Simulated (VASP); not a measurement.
Method: PBEsol GGA, VASP's PBE PAW potentials (set 64) (plane waves; VASP 6.6.1).

A VASP calculation is set up with these files.

INCAR:
```
ALGO=Normal
EDIFF=1E-7
EDIFFG=-0.01
ENCUT=600
GGA=PS
IBRION=2
ISIF=3
ISMEAR=0
LASPH=.TRUE.
LCHARG=.FALSE.
LMAXMIX=4
LREAL=.FALSE.
LWAVE=.FALSE.
NELM=100
NSW=40
PREC=Accurate
PSTRESS=200
SIGMA=0.05
SYSTEM=SrO
```

File KPOINTS:
```
K-points
0
gamma
 8 8 8
```

POSCAR:
```
SrO
1
   -0.0000000000     2.4402724504     2.4402724504
    2.4402724504    -0.0000000000     2.4402724504
    2.4402724504     2.4402724504     0.0000000000
Sr O
1 1
Direct
  0.0000000000   0.0000000000   0.0000000000
  0.5000000000   0.5000000000   0.5000000000
```

POTCAR, in this order: Sr_sv O (PBE.64 set). Program: vasp_std.

Question: What does the run give for the energy per atom (σ→0) and the band gap (on the k-mesh)?

Answer: 
energy per atom (σ→0): -6.189 eV/atom
band gap (on the k-mesh): 2.92 eV

OSZICAR:
```
...
DAV:   8    -0.123777365122E+02    0.24481E-01   -0.11762E-01   776   0.378E+00    0.117E+00
DAV:   9    -0.123773900809E+02    0.34643E-03   -0.11767E-02  1008   0.942E-01    0.199E-01
DAV:  10    -0.123775863294E+02   -0.19625E-03   -0.74808E-04   768   0.290E-01    0.952E-02
DAV:  11    -0.123776108268E+02   -0.24497E-04   -0.68736E-05   832   0.807E-02    0.360E-02
DAV:  12    -0.123776149371E+02   -0.41103E-05   -0.14353E-05   900   0.365E-02    0.899E-03
DAV:  13    -0.123776145270E+02    0.41013E-06   -0.19961E-06   840   0.146E-02    0.220E-03
DAV:  14    -0.123776144656E+02    0.61425E-07   -0.14782E-07   616   0.374E-03
   1 F= -.87496388E+01 E0= -.87496388E+01  d E =-.874964E+01
```

The compound is SrO in the rock salt structure. It was relaxed first under an external pressure of 20 GPa. With PSTRESS set, F and E0 on the last line of OSZICAR are enthalpies: they include the PV term, which the energy per atom in the answer leaves out.
